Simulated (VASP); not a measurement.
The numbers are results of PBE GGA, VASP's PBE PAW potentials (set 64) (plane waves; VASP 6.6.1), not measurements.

The input files of a VASP run:

POSCAR:
```
Pt
1
    0.0000000000     2.0031200000     2.0031200000
    2.0031200000     0.0000000000     2.0031200000
    2.0031200000     2.0031200000     0.0000000000
Pt
1
Direct
  0.0000000000   0.0000000000   0.0000000000
```

### INCAR
```
EDIFF  =  1E-6   ! SCF stop (eV)
ISMEAR  =  -1   ! Fermi-Dirac
LREAL  =  .False.   ! projection in real space or not
SIGMA  =  0.05   ! width (eV)
ISIF  =  2   ! forces and stress, cell fixed
ENCUT  =  300
LWAVE  =  .False.
ALGO  =  Normal
PREC  =  Accurate
LCHARG  =  .False.
SYSTEM  =  Pt
GGA  =  PE   ! PBE
LASPH  =  .True.   ! aspherical one-centre terms
NELM  =  100
LMAXMIX  =  6   ! l cut-off of mixed one-centre charges
```

**KPOINTS**
```
kpoints
0
Gamma
3 3 3
```

POTCAR, in this order: Pt (PBE.64 set). Program: vasp_std.

At this cut-off the stress carries a Pulay error, which pulls relaxed volumes low. Gaps are read on the run's mesh, which can miss a band edge. Unless said otherwise, spin-orbit coupling is left out, though it shifts the bands of the heavy elements here.

Question: Predict the energy per atom (σ→0), band gap (on the k-mesh).

Answer: 
| Item | Result |
|---|---|
| energy per atom (σ→0) | -5.494 eV/atom |
| band gap (on the k-mesh) | none (metal, semimetal or under 0.01 eV) |

### OSZICAR
```
...
DAV:   5    -0.598172898622E+01   -0.43969E-05   -0.43966E-05    91   0.633E-02    0.107E+01
DAV:   6    -0.557356824490E+01    0.40816E+00   -0.10006E+00    72   0.945E+00    0.583E+00
DAV:   7    -0.551962869201E+01    0.53940E-01   -0.21895E-01    73   0.440E+00    0.249E+00
DAV:   8    -0.551583332751E+01    0.37954E-02   -0.48439E-03    73   0.632E-01    0.859E-01
DAV:   9    -0.551538317363E+01    0.45015E-03   -0.85840E-05    73   0.943E-02    0.776E-02
DAV:  10    -0.551538684008E+01   -0.36664E-05   -0.21073E-06    66   0.144E-02    0.179E-02
DAV:  11    -0.551538676670E+01    0.73385E-07   -0.75142E-08    36   0.266E-03
   1 F= -.55153868E+01 E0= -.54936001E+01  d E =-.435733E-01
```

The structure is fcc Pt from a computed database's entry, with the cell scaled; how it stands against other phases isn't given here. The cell was not relaxed at this level. The k-mesh is coarse (spacing up to 0.91 per Å, 2π included), far too coarse for a metal like Pt, so the energy and stress are not converged in it and hold for this mesh only. The run is one of a series of settings (KPOINTS 3×3×3 Γ-centred mesh against the base run), some of them coarse on purpose.
